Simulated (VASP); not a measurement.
Method: PBEsol GGA, VASP's PBE PAW potentials (set 64) (plane waves; VASP).

Gaps are without spin-orbit coupling.

- volume per atom: 10.89 Å³/atom
- band gap (over mesh and band path): 6.92 eV
- smallest direct gap (over mesh and band path): 6.92 eV

Problem. Which relaxed crystal gives these values?
A. AlSb, F-43m (216)
B. ZrO2, P2_1/c (14)
C. GeO2, P4_2/mnm (136)
D. MgF2, P4_2/mnm (136)

Solution. D, MgF2, P4_2/mnm (136)
